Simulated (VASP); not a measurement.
VASP runs on MnAs (space group P6_3/mmc) share one base input (PBE GGA, plane waves, VASP's PBE PAW potentials (set 64)) and change the settings named in each case.

**POSCAR**
```
MnAs
1.0
  3.7073820000   0.0000000000   0.0000000000
 -1.8536910000   3.2106870000   0.0000000000
  0.0000000000   0.0000000000   5.6550660000
Mn As
2 2
Cartesian
  0.0000000000   0.0000000000   0.0000000000
  0.0000000000   0.0000000000   2.8275330000
  1.8536928537   1.0702279298   4.2412995000
 -0.0000018537   2.1404590702   1.4137665000
```

### INCAR
```
ALGO  =  Normal
EDIFF  =  1E-6
ENCUT  =  300
GGA  =  PE
ISIF  =  2
ISMEAR  =  -1
ISPIN  =  2
LASPH  =  .TRUE.
LCHARG  =  .FALSE.
LMAXMIX  =  4
LORBIT  =  11
LREAL  =  .FALSE.
LWAVE  =  .FALSE.
NELM  =  100
PREC  =  Accurate
SIGMA  =  0.1
SYSTEM  =  MnAs
```

File KPOINTS:
```
Automatic mesh
0
Gamma
7 7 4
0 0 0
```

POTCAR, in this order: Mn_pv As (PBE.64 set). Program: vasp_std. The INCAR's line for the spin-polarised start is left out here.

```
change                                                                                                                         E(σ→0) (eV/atom)  pressure (GPa)  −TS (eV)
-----------------------------------------------------------------------------------------------------------------------------  ----------------  --------------  --------
base run                                                                                                                                -7.0624           -3.34   -0.0854
GGA removed, POTCAR Mn_pv As (LDA.64 set)                                                                                               -7.7598          -14.97   -0.1059
GGA_COMPAT = .FALSE., ISPIN removed, LNONCOLLINEAR = .TRUE., LSORBIT = .TRUE., the same moments set along z, program vasp_ncl           -7.0757           -3.32   -0.0854
KPOINTS 1×1×1 Γ-centred mesh                                                                                                            -4.5965          -10.00   -0.2616
```
 Energies of different potentials or functionals have different zeros. At this cut-off the stress carries a Pulay error, which pulls relaxed volumes low. The run has a spin-polarised start. The base run ends ferromagnetic. Other spin orders were not tried in this run.

The structure comes from a computed database's MnAs entry; how it stands against other phases isn't given here. The cell was not relaxed at this level, and it may have been scaled.
